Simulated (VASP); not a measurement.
Computed with PBE GGA, VASP's PBE PAW potentials (set 64) (plane waves; VASP 6.6.1).

The input files of a VASP run:

### INCAR
```
SYSTEM  =  V3Si
PREC  =  Accurate; ENCUT  =  500; LREAL  =  .FALSE.
LASPH  =  .TRUE.
EDIFF  =  1E-6; NELM  =  100; ALGO  =  Normal
LMAXMIX  =  4
ISMEAR  =  1; SIGMA  =  0.1
GGA  =  PE
IBRION  =  2; NSW  =  40; ISIF  =  3
EDIFFG  =  -0.02; PSTRESS  =  450
LWAVE  =  .FALSE.; LCHARG  =  .FALSE.
```

File POSCAR:
```
V3Si
1.0
  4.5152471811   0.0000000000   0.0000000000
  0.0000000000   4.5152471811   0.0000000000
  0.0000000000   0.0000000000   4.5152471811
V Si
6 2
Cartesian
  1.1288117953   0.0000000000   2.2576235906
  2.2576235906   1.1288117953   0.0000000000
  2.2576235906   3.3864353858   0.0000000000
  3.3864353858   0.0000000000   2.2576235906
  0.0000000000   2.2576235906   3.3864353858
  0.0000000000   2.2576235906   1.1288117953
  2.2576235906   2.2576235906   2.2576235906
  0.0000000000   0.0000000000   0.0000000000
```

File KPOINTS:
```
Automatic mesh
0
Gamma
7 7 7
0 0 0
```

POTCAR, in this order: V_sv Si (PBE.64 set). Program: vasp_std.

Output

**OSZICAR**
```
       N       E                     dE             d eps       ncg     rms          rms(c)
DAV:   1     0.135862275015E+04    0.13586E+04   -0.48949E+04  2072   0.189E+03
DAV:   2     0.113176868474E+02   -0.13473E+04   -0.13266E+04  2040   0.652E+02
DAV:   3    -0.739063287550E+02   -0.85224E+02   -0.83097E+02  2609   0.175E+02
DAV:   4    -0.762468157861E+02   -0.23405E+01   -0.23169E+01  2600   0.280E+01
DAV:   5    -0.762855580119E+02   -0.38742E-01   -0.38651E-01  2488   0.350E+00    0.606E+01
DAV:   6    -0.677958480474E+02    0.84897E+01   -0.62934E+01  2287   0.487E+01    0.985E+00
DAV:   7    -0.675706673512E+02    0.22518E+00   -0.22361E+00  2397   0.966E+00    0.825E+00
DAV:   8    -0.674992532191E+02    0.71414E-01   -0.26579E-01  2466   0.204E+00    0.704E-01
DAV:   9    -0.674963667176E+02    0.28865E-02   -0.12589E-02  2568   0.540E-01    0.503E-01
DAV:  10    -0.674959430189E+02    0.42370E-03   -0.24123E-03  2607   0.324E-01    0.123E-01
DAV:  11    -0.674959425782E+02    0.44065E-06   -0.68878E-05  2464   0.537E-02    0.416E-02
DAV:  12    -0.674959313242E+02    0.11254E-04   -0.32388E-06  1909   0.120E-02    0.162E-02
DAV:  13    -0.674959320659E+02   -0.74172E-06   -0.79152E-07  1432   0.434E-03
   1 F= -.41640814E+02 E0= -.41639354E+02  d E =-.416408E+02
       N       E                     dE             d eps       ncg     rms          rms(c)
DAV:   1    -0.925746591912E+02   -0.25079E+02   -0.71468E+02  2070   0.228E+02    0.839E+01
DAV:   2    -0.636550572728E+02    0.28920E+02   -0.14361E+02  2142   0.932E+01    0.118E+01
DAV:   3    -0.628814132660E+02    0.77364E+00   -0.39093E+00  2347   0.131E+01    0.985E+00
DAV:   4    -0.625612048403E+02    0.32021E+00   -0.27454E+00  2224   0.649E+00    0.198E+00
DAV:   5    -0.624983576336E+02    0.62847E-01   -0.17090E-01  2245   0.236E+00    0.151E+00
DAV:   6    -0.624832583561E+02    0.15099E-01   -0.29962E-02  2335   0.694E-01    0.710E-01
DAV:   7    -0.624736233243E+02    0.96350E-02   -0.67128E-02  2346   0.108E+00    0.267E-01
DAV:   8    -0.624736984502E+02   -0.75126E-04   -0.13690E-03  2390   0.226E-01    0.219E-01
DAV:   9    -0.624736051667E+02    0.93283E-04   -0.38834E-04  2333   0.754E-02    0.729E-02
DAV:  10    -0.624736044550E+02    0.71168E-06   -0.28348E-05  2486   0.297E-02    0.419E-02
DAV:  11    -0.624736048104E+02   -0.35538E-06   -0.12507E-05  1856   0.176E-02    0.711E-03
DAV:  12    -0.624736039167E+02    0.89372E-06   -0.62496E-07  1217   0.532E-03
   2 F= -.40446045E+02 E0= -.40444817E+02  d E =0.119477E+01
       N       E                     dE             d eps       ncg     rms          rms(c)
DAV:   1    -0.845302653226E+02   -0.22057E+02   -0.43847E+02  2120   0.194E+02    0.506E+01
DAV:   2    -0.676203114778E+02    0.16910E+02   -0.14279E+02  2139   0.767E+01    0.825E+00
DAV:   3    -0.668184579909E+02    0.80185E+00   -0.44973E+00  2167   0.114E+01    0.369E+00
DAV:   4    -0.666227267180E+02    0.19573E+00   -0.14354E+00  2230   0.391E+00    0.160E+00
DAV:   5    -0.666036287060E+02    0.19098E-01   -0.12488E-01  2485   0.207E+00    0.848E-01
DAV:   6    -0.666043479827E+02   -0.71928E-03   -0.12501E-02  2618   0.801E-01    0.104E-01
DAV:   7    -0.666042592365E+02    0.88746E-04   -0.10163E-03  2357   0.124E-01    0.792E-02
DAV:   8    -0.666042611044E+02   -0.18678E-05   -0.47388E-05  2252   0.396E-02    0.221E-02
DAV:   9    -0.666042641744E+02   -0.30701E-05   -0.13442E-05  1905   0.172E-02    0.614E-03
DAV:  10    -0.666042641561E+02    0.18334E-07   -0.14258E-06  1527   0.654E-03
   3 F= -.41836261E+02 E0= -.41834745E+02  d E =-.195447E+00
       N       E                     dE             d eps       ncg     rms          rms(c)
DAV:   1    -0.665644827463E+02    0.39781E-01   -0.98848E-02  2089   0.277E+00    0.840E-01
DAV:   2    -0.665604967496E+02    0.39860E-02   -0.28453E-02  2126   0.113E+00    0.150E-01
DAV:   3    -0.665603648598E+02    0.13189E-03   -0.57954E-04  2284   0.144E-01    0.745E-02
DAV:   4    -0.665603231330E+02    0.41727E-04   -0.37059E-04  2171   0.637E-02    0.192E-02
DAV:   5    -0.665603170044E+02    0.61286E-05   -0.31297E-05  1839   0.275E-02    0.179E-02
DAV:   6    -0.665603172647E+02   -0.26035E-06   -0.29284E-06  1690   0.123E-02
   4 F= -.41836651E+02 E0= -.41835128E+02  d E =-.195837E+00
```

### OUTCAR
```
------------------------ aborting loop because EDIFF is reached ----------------------------------------
  FORCE on cell =-STRESS in cart. coord.  units (eV):
  Direction    XX          YY          ZZ          XY          YZ          ZX
  --------------------------------------------------------------------------------------
  Total       24.6540975     24.6540975     24.6540975     -0.0000000      0.0000000      0.0000000
  in kB      448.7337633    448.7337633    448.7337633     -0.0000000      0.0000000      0.0000000
  external PRESSURE =      -1.2662367 kB  Pullay stress =     450.0000000 kB
  volume of cell :       88.03
      direct lattice vectors                 reciprocal lattice vectors
     4.448398117  0.000000000 -0.000000000     0.224800023 -0.000000000  0.000000000
     0.000000000  4.448398117  0.000000000    -0.000000000  0.224800023  0.000000000
    -0.000000000 -0.000000000  4.448398117     0.000000000 -0.000000000  0.224800023
  FREE ENERGIE OF THE ION-ELECTRON SYSTEM (eV)
  ---------------------------------------------------
  free  energy   TOTEN  =       -66.5603172647 eV

  energy  without entropy=      -66.5557476682  energy(sigma->0) =      -66.55879407
  enthalpy is  TOTEN    =       -41.8366507957 eV   P V=       24.7236664690

 reached required accuracy - stopping structural energy minimisation
```
(Selected blocks of OUTCAR.)

CONTCAR:
```
V3Si
   1.00000000000000
     4.4483981172441540    0.0000000000000000   -0.0000000000000000
     0.0000000000000000    4.4483981172441540    0.0000000000000000
    -0.0000000000000000   -0.0000000000000000    4.4483981172441540
  V               Si
     6     2
Direct
     0.2500000000000000    0.0000000000000000    0.5000000000000000
     0.5000000000000000    0.2500000000000000    1.0000000000000000
     0.5000000000000000    0.7500000000000000    0.0000000000000000
     0.7500000000000000    0.0000000000000000    0.5000000000000000
     1.0000000000000000    0.5000000000000000    0.7500000000000000
     0.0000000000000000    0.5000000000000000    0.2500000000000000
     0.5000000000000000    0.5000000000000000    0.5000000000000000
     1.0000000000000000    1.0000000000000000    1.0000000000000000
```

File OUTCAR:
```
 val. band max:       12.5518176071   @ k =   0.4286   0.2857   0.2857

 cond. band min:      12.5568456181   @ k =   0.0000   0.0000   0.0000


 Fermi energy:        12.5553912188

 k-point     1 :       0.0000    0.0000    0.0000
  band No.  band energies     occupation
      1     -51.0485      2.00000
      2     -50.8933      2.00000
      3     -50.8933      2.00000
      4     -50.5224      2.00000
      5     -50.5224      2.00000
      6     -50.5224      2.00000
      7     -25.9582      2.00000
      8     -25.9582      2.00000
      9     -25.7506      2.00000
     10     -25.0237      2.00000
     11     -25.0237      2.00000
     12     -25.0237      2.00000
     13     -24.5299      2.00000
     14     -24.5299      2.00000
     15     -24.5299      2.00000
     16     -24.4908      2.00000
     17     -24.4908      2.00000
     18     -24.4908      2.00000
     19     -24.3716      2.00000
     20     -24.3716      2.00000
     21     -24.3716      2.00000
     22     -23.7370      2.00000
     23     -23.7370      2.00000
     24     -23.7370      2.00000
     25       1.9752      2.00000
     26       4.4303      2.00000
     27       8.4818      2.00000
     28       8.4818      2.00000
     29       8.4818      2.00000
     30       8.9163      2.00000
     31       8.9163      2.00000
     32       8.9163      2.00000
     33       9.7092      2.00000
     34       9.7092      2.00000
     35      10.4199      2.00000
     36      10.4199      2.00000
     37      10.4199      2.00000
     38      10.4723      2.00000
     39      11.3183      2.00000
     40      11.7758      2.00000
     41      11.7758      2.00000
     42      11.7758      2.00000
     43      12.5568      0.97539
     44      12.5568      0.97538
     45      15.0142      0.00000
     46      15.0142      0.00000
     47      15.0142      0.00000
     48      15.8742      0.00000
     49      15.8742      0.00000
     50      16.0210      0.00000
     51      16.0210      0.00000
...
```

Energy and stress use the plane-wave basis of the starting cell.

The compound is V3Si in the A15 structure. This run relaxes it under an external pressure of 45 GPa. Symmetry was kept, so distortions that lower it aren't found. The run is not spin-polarised, so no magnetic state was tried.
